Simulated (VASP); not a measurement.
# Calculated records

## Pd(110) in VASP

The cell holds 7 atoms: 7 Pd. Cell: a = 3.890 Å, b = 2.751 Å, c = 26.252 Å, α = 90.0°, β = 90.0°, γ = 90.0°. Vacuum lies along c.

```xyz
7
Lattice="3.8900 0.0000 0.0000 0.0000 2.7506 0.0000 0.0000 0.0000 26.2519" Properties=species:S:1:pos:R:3
Pd    0.0000    0.0000    9.0000
Pd    1.9450    1.3753   10.3753
Pd    0.0000    0.0000   11.7506
Pd    1.9450    1.3753   13.1260
Pd    0.0000    0.0000   14.5013
Pd    1.9450    1.3753   15.8766
Pd    0.0000    0.0000   17.2519
```

```
method                                           : LDA; plane waves and PAW (Pd) (and 1 further level or step)
program                                          : VASP 6.6.1
settings of one run                              : field 0.1, PAW datasets (Pd), PAW release LDA 64, 14×18×1 k-mesh, ENCUT 300 eV, ISMEAR -1, SIGMA 0.1 eV
notes                                            : The cell in the plane was kept as given and was not relaxed here.
work function of the clean slab                  : 5.24 eV
polarisability per area of the slab or monolayer : 0.878 Å
```

The work function is 5.24 eV at both faces. No atom was relaxed.

Wall times in the study that this comes from, which may hold more runs than are used here (VASP, LDA, Pd, 7 atoms, k-mesh 14×18×1, cutoff 300 eV), all on 2 MPI ranks of AMD EPYC 9R45 (Zen 5), shared host:

| run | runs | wall time |
| --- | --- | --- |
| SCF, bands and DOS | 1 | 2.2 min |
| SCF | 4 | 85 s to 1.7 min each |

[Lines on the potential files, build, host, timing and source positions are cut from VASP's logs without a mark.]

[Logs are printed without paths, hosts, clocks, repeated set-up lines and the standing remarks that a program may print on its own settings, such as how far it seeks lower states.]

[Hosts, paths, dates, database ids (printed as entryN), source tags and the programs' standing remarks are cut or masked in the printed files.]

[Runs that stopped without an error message from VASP are left out.]

[In band tables of VASP the shares of atoms and orbitals are scaled to a sum of 1 inside the atoms' spheres.]
